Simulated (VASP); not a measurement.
# AlSi2P (an interface model) in VASP: further runs

The runs below take AlSi2P (an interface model) through relaxation of cell and atoms, electrostatic potential, with PBE.

Program: VASP 6.6.1. These are calculated values, not measurements. Logs are shortened: lines on timing, memory, paths and dates and some standing lists are left out, and cuts for length are marked.

## (1) The crystal as given

The cell holds a interface, 32 atoms: a = 3.849 Å, b = 5.444 Å, c = 30.977 Å, α = 90.00°, β = 90.00°, γ = 90.00°.

## (2) Relaxation of cell and atoms, PBE

Input file INCAR:

```
PREC     = Accurate       # precision mode
ENCUT    = 600            # plane-wave cutoff, eV
EDIFF    = 1E-6           # SCF threshold, eV
ISMEAR   = 0              # smearing method
SIGMA    = 0.05           # smearing width, eV
LREAL    = F              # projectors in reciprocal space
LASPH    = T              # aspherical terms in the spheres
NELM     = 60             # most SCF steps
ALGO     = Normal         # electronic algorithm
ISIF     = 3              # what is computed and relaxed
LWAVE    = F              # write WAVECAR
LCHARG   = F              # write CHGCAR
GGA      = PE             # functional
IBRION   = 2              # ionic algorithm
NSW      = 60             # ionic steps
EDIFFG   = -0.02          # ionic threshold
LATTICE_CONSTRAINTS= .FALSE. .FALSE. .TRUE.
KPAR     = 8
```

Input file KPOINTS:

```
regular mesh
0
Gamma
  6 4 1
```

Input file POSCAR:

```
AlSi2P
1.0
    3.8492788677      0.0000000000      0.0000000000
    0.0000000000      5.4437023800      0.0000000000
    0.0000000000      0.0000000000     30.9769214090
Al P Si
8 8 16
Direct
    0.0000000000      0.0000000000      0.0000000000
    0.5000000000      0.5000000000      0.0628686020
    0.0000000000      0.0000000000      0.1257372039
    0.5000000000      0.5000000000      0.1886058059
    0.0000000000      0.0000000000      0.2514744079
    0.5000000000      0.5000000000      0.3143430098
    0.0000000000      0.0000000000      0.3772116118
    0.5000000000      0.5000000000      0.4400802138
    0.0000000000      0.2500000000      0.0628686020
    0.5000000000      0.7500000000      0.0000000000
    0.0000000000      0.2500000000      0.1886058059
    0.5000000000      0.7500000000      0.1257372039
    0.0000000000      0.2500000000      0.3143430098
    0.5000000000      0.7500000000      0.2514744079
    0.0000000000      0.2500000000      0.4400802138
    0.5000000000      0.7500000000      0.3772116118
    0.0000000000      0.0000000000      0.5029488158
    0.5000000000      0.5000000000      0.5650802138
    0.0000000000      0.2500000000      0.5650802138
    0.5000000000      0.7500000000      0.5029488158
    0.0000000000      0.0000000000      0.6272116118
    0.5000000000      0.5000000000      0.6893430098
    0.0000000000      0.2500000000      0.6893430098
    0.5000000000      0.7500000000      0.6272116118
    0.0000000000      0.0000000000      0.7514744079
    0.5000000000      0.5000000000      0.8136058059
    0.0000000000      0.2500000000      0.8136058059
    0.5000000000      0.7500000000      0.7514744079
    0.0000000000      0.0000000000      0.8757372039
    0.5000000000      0.5000000000      0.9378686020
    0.0000000000      0.2500000000      0.9378686020
    0.5000000000      0.7500000000      0.8757372039
```

Potentials or basis: VASP PAW PBE potentials, release 64 (Al, P, Si).

Launch:

```console
> cat potpaw_PBE.64/Al/POTCAR potpaw_PBE.64/P/POTCAR potpaw_PBE.64/Si/POTCAR > POTCAR
> mpirun -np 8 vasp_std > vasp.out
```

OUTCAR:

```text
PREC = Accurate
   ENCUT = 600
   EDIFF = 1E-6
   ISMEAR = 0
   LREAL = F
   LASPH = T
   NELM = 60
   ISIF = 3
   GGA = PE
   IBRION = 2
   NSW = 60
   EDIFFG = -0.02

 ion  position               nearest neighbor table
   1  0.000  0.000  0.000-  31 2.36  10 2.36  10 2.36   9 2.38
   2  0.500  0.500  0.063-   9 2.36   9 2.36  12 2.38  10 2.38
   3  0.000  0.000  0.126-  12 2.36  12 2.36   9 2.38  11 2.38
   4  0.500  0.500  0.189-  11 2.36  11 2.36  14 2.38  12 2.38
   5  0.000  0.000  0.251-  14 2.36  14 2.36  13 2.38  11 2.38
   6  0.500  0.500  0.314-  13 2.36  13 2.36  14 2.38  16 2.38
[... 24 lines left out ...]
  31  0.000  0.250  0.938-   1 2.36  30 2.36  30 2.36  29 2.36
  32  0.500  0.750  0.876-  26 2.36  29 2.36  29 2.36  30 2.36

  LATTYP: Found a simple orthorhombic cell.
 ALAT       =     3.8492788677
 B/A-ratio  =     1.4142135624
 C/A-ratio  =     8.0474609592

  Lattice vectors:

 A1 = (   3.8492788677,   0.0000000000,   0.0000000000)
 A2 = (   0.0000000000,   5.4437023800,   0.0000000000)
 A3 = (   0.0000000000,   0.0000000000,  30.9769214090)

Analysis of symmetry for initial positions (statically):
=====================================================================
 Subroutine PRICEL returns:
 Original cell was already a primitive cell.

 Routine SETGRP: Setting up the symmetry group for a
 simple orthorhombic supercell.

 Subroutine GETGRP returns: Found  2 space group operations
 (whereof  2 operations were pure point group operations)
 out of a pool of  8 trial point group operations.

The static configuration has the point symmetry C_1h.

Analysis of symmetry for dynamics (positions and initial velocities):
=====================================================================
 Subroutine PRICEL returns:
 Original cell was already a primitive cell.

 Routine SETGRP: Setting up the symmetry group for a
 simple orthorhombic supercell.

 Subroutine GETGRP returns: Found  2 space group operations
 (whereof  2 operations were pure point group operations)
 out of a pool of  8 trial point group operations.

The dynamic configuration has the point symmetry C_1h.

 Subroutine INISYM returns: Found  2 space group operations
 (whereof  2 operations are pure point group operations),
 and found     1 'primitive' translations

----------------------------------------------------------------------------------------

                                     Primitive cell

  volume of cell :     649.1006

  direct lattice vectors                    reciprocal lattice vectors
     3.849278868  0.000000000  0.000000000     0.259788920  0.000000000  0.000000000
     0.000000000  5.443702380  0.000000000     0.000000000  0.183698507  0.000000000
     0.000000000  0.000000000 30.976921409     0.000000000  0.000000000  0.032282098

  length of vectors
     3.849278868  5.443702380 30.976921409     0.259788920  0.183698507  0.032282098

  position of ions in fractional coordinates (direct lattice)
     0.000000000  0.000000000  0.000000000
     0.500000000  0.500000000  0.062868602
     0.000000000  0.000000000  0.125737204
     0.500000000  0.500000000  0.188605806
     0.000000000  0.000000000  0.251474408
     0.500000000  0.500000000  0.314343010
[... 24 lines left out ...]
     0.000000000  0.250000000  0.937868602
     0.500000000  0.750000000  0.875737204

  ion indices of the primitive-cell ions
   primitive index   ion index
                 1           1
                 2           2
                 3           3
                 4           4
                 5           5
                 6           6
[... 24 lines left out ...]
                31          31
                32          32

----------------------------------------------------------------------------------------

 KPOINTS: regular mesh

Automatic generation of k-mesh.
 Grid dimensions read from file:
 generate k-points for:    6    4    1

 Generating k-lattice:

  Cartesian coordinates                     Fractional coordinates (reciprocal lattice)
[... 46 lines left out ...]
  volume/ion in A,a.u.               =      20.28       136.89
  Fermi-wavevector in a.u.,A,eV,Ry     =   0.952886  1.800693 12.353970  0.907991
  Thomas-Fermi vector in A             =   2.081490
   LORBIT       =      0    0 simple, 1 ext, 2 COOP (PROOUT), +10 PAW based schemes
   GGA     = PE    functional components
   LHFCALC =     F    Hartree Fock is set to
   AEXX    =    0.0000 exact exchange contribution
   IVDW    =     0    specifies the selected vdW correction
   LEPSILON=     F    determine dielectric tensor
   LRPA    =     F    only Hartree local field effects (RPA)
 conjugate gradient relaxation of ions
 non-spin polarized calculation
 Gauss-broadening in eV      SIGMA  =   0.05
  energy-cutoff  :      600.00
  volume of cell :      649.10
 maximum number of plane-waves:     21732
 NGX is ok and might be reduce to    32
   NGX = 15   NGY = 21   NGZ =123

--------------------------------------- Ionic step        1  -------------------------------------------

 number of electron     127.9999999 magnetization

 Free energy of the ion-electron system (eV)
  ---------------------------------------------------
  ext. energy  EPLUGINS =         0.00000000
  ---------------------------------------------------
  free energy    TOTEN  =      -168.86275392 eV

  energy without entropy =     -168.86275392  energy(sigma->0) =     -168.86275392

------------------------ aborting loop because EDIFF is reached ----------------------------------------

  FORCE on cell =-STRESS in cart. coord.  units (eV):
  Direction    XX          YY          ZZ          XY          YZ          ZX
  --------------------------------------------------------------------------------------
  -------------------------------------------------------------------------------------
  Total        9.6511886      7.5904584      4.6437485      0.0000000     -0.0431646      0.0000000
  in kB       23.8220637     18.7355560     11.4621813      0.0000000     -0.1065433      0.0000000
  external PRESSURE =      18.0066003 kB  Pullay stress =       0.0000000 kB
[... 179 lines left out ...]
  FREE ENERGIE OF THE ION-ELECTRON SYSTEM (eV)
  ---------------------------------------------------
  free  energy   TOTEN  =      -168.9610671119 eV

  energy  without entropy=     -168.9610671119  energy(sigma->0) =     -168.96106711

[... ionic steps 4 to 23 ...]

--------------------------------------- Ionic step       24  -------------------------------------------

 number of electron     127.9999999 magnetization

------------------------ aborting loop because EDIFF is reached ----------------------------------------
[... 127 lines left out ...]
--------------------------------------- Ionic step       26  -------------------------------------------

 number of electron     128.0000000 magnetization

 Free energy of the ion-electron system (eV)
  ---------------------------------------------------
  ext. energy  EPLUGINS =         0.00000000
  ---------------------------------------------------
  free energy    TOTEN  =      -169.06445004 eV

  energy without entropy =     -169.06445004  energy(sigma->0) =     -169.06445004

 E-fermi :   5.7754     XC(G=0):  -9.2606

 val. band max:        5.5213305922   @ k =   0.0000   0.0000   0.0000
 cond. band min:       6.1937761325   @ k =   0.0000   0.0000   0.0000
 fundamental gap:      0.6724455403
 Fermi energy:         5.7753548548

 k-point     1 :       0.0000    0.0000    0.0000
  band No.  band energies     occupation
      1      -6.7978      2.00000
      2      -6.6767      2.00000
      3      -6.4561      2.00000
      4      -6.1443      2.00000
      5      -6.1136      2.00000
      6      -5.6513      2.00000
[... 937 lines left out ...]
     75       8.6247      0.00000
     76       8.6256      0.00000
 [bands above 76 left out]

------------------------ aborting loop because EDIFF is reached ----------------------------------------

  FORCE on cell =-STRESS in cart. coord.  units (eV):
  Direction    XX          YY          ZZ          XY          YZ          ZX
  --------------------------------------------------------------------------------------
  -------------------------------------------------------------------------------------
  Total        7.2412543      5.5638829      0.1218299      0.0000000     -0.0104101      0.0000000
  in kB       17.7391441     13.6300311      0.2984508      0.0000000     -0.0255021      0.0000000
  external PRESSURE =      10.5558753 kB  Pullay stress =       0.0000000 kB
[... 47 lines left out ...]
  FREE ENERGIE OF THE ION-ELECTRON SYSTEM (eV)
  ---------------------------------------------------
  free  energy   TOTEN  =      -169.0644500391 eV

  energy  without entropy=     -169.0644500391  energy(sigma->0) =     -169.06445004

 reached required accuracy - stopping structural energy minimisation
```

Wall time 60 min (8 MPI ranks of Intel Xeon Platinum 8488C (Sapphire Rapids), shared host); peak memory 1.2 GiB.

What came out:

* Free energy: -169.0645 eV
* Relaxed volume: 20.44 Å³/atom
* Relaxed cell: a = 3.849 Å, b = 5.444 Å, c = 31.212 Å, α = 90.00°, β = 90.00°, γ = 90.00°
* Space group after relaxing (to 0.05 Å): Pmn2_1 (No. 31)
* Energy gained by relaxing: 6.3 meV/atom
* Ionic steps: 26
* Pressure after relaxing: 1.1 GPa
* Largest force after relaxing: 0.017 eV/Å
* Band gap on the k mesh: 0.67 eV, direct

Forces in eV/Å, atoms in the order of the input:
```
Al   0.000  0.002  0.007
Al   0.000 -0.004  0.001
Al   0.000 -0.001  0.001
Al   0.000  0.002 -0.009
Al   0.000  0.004  0.008
Al   0.000 -0.002 -0.004
Al   0.000 -0.003 -0.007
Al   0.000  0.007 -0.006
P    0.000 -0.003  0.009
P    0.000  0.005  0.003
P    0.000 -0.016 -0.004
P    0.000 -0.001 -0.005
P    0.000 -0.002 -0.001
P    0.000 -0.015  0.000
P    0.000  0.006 -0.002
P    0.000 -0.007 -0.010
Si   0.000  0.007  0.003
Si   0.000  0.002  0.009
Si   0.000  0.006 -0.004
Si   0.000  0.004 -0.002
Si   0.000  0.002 -0.002
Si   0.000 -0.008  0.004
Si   0.000 -0.006  0.005
Si   0.000  0.004  0.000
Si   0.000 -0.006  0.000
Si   0.000  0.000  0.009
Si   0.000  0.004  0.000
Si   0.000 -0.001 -0.002
Si   0.000  0.000 -0.003
Si   0.000  0.007 -0.001
Si   0.000  0.009 -0.001
Si   0.000  0.005  0.007
```

Stress tensor (GPa, compression positive):
```
1.77 0.00 0.00
0.00 1.36 0.00
0.00 0.00 0.03
```

Step by step:
```csv
step,energy change (eV),largest force (eV/Å),pressure (GPa),volume (Å³)
1,0.0000,0.7565,1.80,649.10
2,-0.0933,0.3255,1.13,653.64
3,-0.0983,0.2417,0.94,655.00
4,-0.1172,0.1741,1.08,653.95
5,-0.1173,0.1873,1.09,653.86
6,-0.1315,0.1377,1.04,654.22
7,-0.1430,0.2202,0.94,654.94
8,-0.1539,0.1172,1.03,654.29
9,-0.1577,0.0847,1.11,653.63
10,-0.1616,0.0713,1.11,653.66
11,-0.1641,0.0954,1.10,653.72
12,-0.1673,0.0824,1.06,654.00
13,-0.1723,0.0922,0.94,654.86
14,-0.1771,0.0723,1.02,654.24
15,-0.1800,0.1018,1.14,653.38
16,-0.1835,0.0838,1.13,653.49
17,-0.1880,0.1138,1.09,653.81
18,-0.1922,0.0780,1.07,653.92
19,-0.1960,0.1036,1.04,654.16
20,-0.1994,0.0498,1.04,654.14
21,-0.1999,0.0666,1.04,654.12
22,-0.2008,0.0345,1.00,654.46
23,-0.2009,0.0296,1.00,654.42
24,-0.2013,0.0255,1.05,654.07
25,-0.2014,0.0281,1.06,653.98
26,-0.2017,0.0167,1.06,654.02
```

Final structure:
```
Al P Si
1.0
     3.84928    0.00000    0.00000
     0.00000    5.44370    0.00000
     0.00000    0.00000   31.21174
Al P Si
8 8 16
Direct
  0.00000 0.98988 0.99968
  0.50000 0.47854 0.06272
  0.00000 0.98061 0.12650
  0.50000 0.48122 0.18859
  0.00000 0.98117 0.25202
  0.50000 0.48058 0.31409
  0.00000 0.97845 0.37783
  0.50000 0.48973 0.44080
  0.00000 0.22643 0.06377
  0.50000 0.73166 0.99991
  0.00000 0.22855 0.18923
  0.50000 0.72771 0.12556
  0.00000 0.22775 0.31504
  0.50000 0.72853 0.25139
  0.00000 0.23171 0.44056
  0.50000 0.72654 0.37677
  0.00000 0.01214 0.50348
  0.50000 0.52242 0.56575
  0.00000 0.27214 0.56443
  0.50000 0.76322 0.50315
  0.00000 0.02137 0.62656
  0.50000 0.52207 0.68960
  0.00000 0.27139 0.68864
  0.50000 0.77078 0.62765
  0.00000 0.02205 0.75069
  0.50000 0.52142 0.81375
  0.00000 0.27076 0.81267
  0.50000 0.77131 0.75165
  0.00000 0.02250 0.87460
  0.50000 0.51219 0.93693
  0.00000 0.26308 0.93726
  0.50000 0.77211 0.87592
```

Levels at points of the mesh, in eV from the valence-band top:
```csv
k point,band 61,band 62,band 63,band 64,band 65,band 66,band 67,band 68
"(0.00, 0.00, 0.00)",-0.21,-0.14,-0.11,0.00,0.67,0.86,1.00,1.25
"(0.50, 0.00, 0.00)",-1.98,-1.98,-1.36,-1.36,0.71,0.71,0.87,0.87
"(0.00, 0.50, 0.00)",-1.18,-1.17,-1.12,-1.12,1.30,1.30,1.55,1.55
"(0.50, 0.50, 0.00)",-1.31,-1.31,-1.17,-1.17,1.55,1.55,2.34,2.34
```

A hybrid or GW would open this gap; PBE tends to underestimate it.

## (3) Electrostatic potential, PBE

This run uses another cell than the first one, of 20.44 Å³/atom, 1.008 times its volume.

Input file INCAR:

```
  ALGO = Normal
  EDIFF = 1E-6
  ENCUT = 520
  GGA = PE
  ISIF = 2
  ISMEAR = 0
  KPAR = 8
  LASPH = True
  LCHARG = True
  LREAL = False
  LVHAR = True
  LWAVE = False
  NELM = 60
  PREC = Accurate
  SIGMA = 0.05
```

Input file KPOINTS:

```
k-points
0
Gamma
  6 4 1
```

Input file POSCAR:

```
AlSi2P                                  
1.0
    3.8492788677      0.0000000000      0.0000000000
    0.0000000000      5.4437023800      0.0000000000
    0.0000000000      0.0000000000     31.2117393464
  Al              P               Si            
     8     8    16
Direct
     0.0000000000000000    0.9898761725002744    0.9996770009998942
     0.5000000000000000    0.4785409622923952    0.0627176211499597
     0.0000000000000000    0.9806140658789048    0.1265000434580374
     0.5000000000000000    0.4812167136352268    0.1885882072522863
     0.0000000000000000    0.9811691325261593    0.2520223771003179
     0.5000000000000000    0.4805793219771956    0.3140892868259166
     0.0000000000000000    0.9784518774039151    0.3778341375694286
     0.5000000000000000    0.4897286181699159    0.4407989490560541
     0.0000000000000000    0.2264290113759837    0.0637669216873376
     0.5000000000000000    0.7316615295128597    0.9999116571351867
     0.0000000000000000    0.2285479885015382    0.1892280493082598
     0.5000000000000000    0.7277126454435737    0.1255626316846609
     0.0000000000000000    0.2277478426763665    0.3150383473821146
     0.5000000000000000    0.7285345639950050    0.2513849488026889
     0.0000000000000000    0.2317116173226565    0.4405572596651084
     0.5000000000000000    0.7265434456037529    0.3767738167318463
     0.0000000000000000    0.0121388383039276    0.5034754210551039
     0.5000000000000000    0.5224178822631490    0.5657498309767671
     0.0000000000000000    0.2721442933999948    0.5644303145357489
     0.5000000000000000    0.7632198040742130    0.5031519354830142
     0.0000000000000000    0.0213658138992459    0.6265593354545419
     0.5000000000000000    0.5220670180884946    0.6896047025336342
     0.0000000000000000    0.2713869239046726    0.6886392921393448
     0.5000000000000000    0.7707790831042127    0.6276465973836413
     0.0000000000000000    0.0220491175941781    0.7506898311738091
     0.5000000000000000    0.5214160007540078    0.8137485699370135
     0.0000000000000000    0.2707574536801663    0.8126727380376808
     0.5000000000000000    0.7713132686905122    0.7516543273582841
     0.0000000000000000    0.0225010348325550    0.8745965213685207
     0.5000000000000000    0.5121868120892602    0.9369328980885364
     0.0000000000000000    0.2630789414135964    0.9372592815456606
     0.5000000000000000    0.7721122050920900    0.8759181991196004
```

Potentials or basis: VASP PAW PBE potentials, release 64 (Al, P, Si).

Launch:

```console
> cat potpaw_PBE.64/Al/POTCAR potpaw_PBE.64/P/POTCAR potpaw_PBE.64/Si/POTCAR > POTCAR
> mpirun -np 8 vasp_std > vasp.out
```

Run time: 3.5 min. Hardware: 8 MPI ranks of Intel Xeon Platinum 8488C (Sapphire Rapids), shared host; peak memory 0.9 GiB.

It converged, with:

```
Free energy            : -169.0615 eV
Pressure               : 1.0 GPa
Largest force          : 0.017 eV/Å
Band gap on the k mesh : 0.67 eV, direct
```

Forces in eV/Å, atoms in the order of the input:
```
Al   0.000  0.002  0.007
Al   0.000 -0.004  0.001
Al   0.000 -0.001  0.001
Al   0.000  0.002 -0.009
Al   0.000  0.004  0.008
Al   0.000 -0.002 -0.004
Al   0.000 -0.003 -0.007
Al   0.000  0.007 -0.006
P    0.000 -0.003  0.009
P    0.000  0.005  0.003
P    0.000 -0.016 -0.004
P    0.000 -0.001 -0.005
P    0.000 -0.002 -0.001
P    0.000 -0.015  0.000
P    0.000  0.006 -0.003
P    0.000 -0.007 -0.010
Si   0.000  0.007  0.003
Si   0.000  0.002  0.009
Si   0.000  0.006 -0.004
Si   0.000  0.004 -0.002
Si   0.000  0.002 -0.002
Si   0.000 -0.008  0.004
Si   0.000 -0.006  0.005
Si   0.000  0.004  0.000
Si   0.000 -0.006  0.000
Si   0.000  0.000  0.009
Si   0.000  0.004  0.000
Si   0.000 -0.001 -0.002
Si   0.000  0.000 -0.003
Si   0.000  0.007 -0.001
Si   0.000  0.009 -0.001
Si   0.000  0.005  0.007
```

Stress tensor (GPa, compression positive):
```
1.77 0.00 0.00
0.00 1.35 0.00
0.00 0.00 0.02
```

Levels at points of the mesh, in eV from the valence-band top:
```tsv
k point	band 61	band 62	band 63	band 64	band 65	band 66	band 67	band 68
(0.00, 0.00, 0.00)	-0.21	-0.14	-0.11	0.00	0.67	0.86	1.00	1.25
(0.50, 0.00, 0.00)	-1.98	-1.98	-1.36	-1.36	0.71	0.71	0.87	0.87
(0.00, 0.50, 0.00)	-1.18	-1.17	-1.12	-1.12	1.30	1.30	1.55	1.55
(0.50, 0.50, 0.00)	-1.31	-1.31	-1.17	-1.17	1.55	1.55	2.34	2.34
```

PBE gaps usually lie below the measured ones, often by a third to a half.
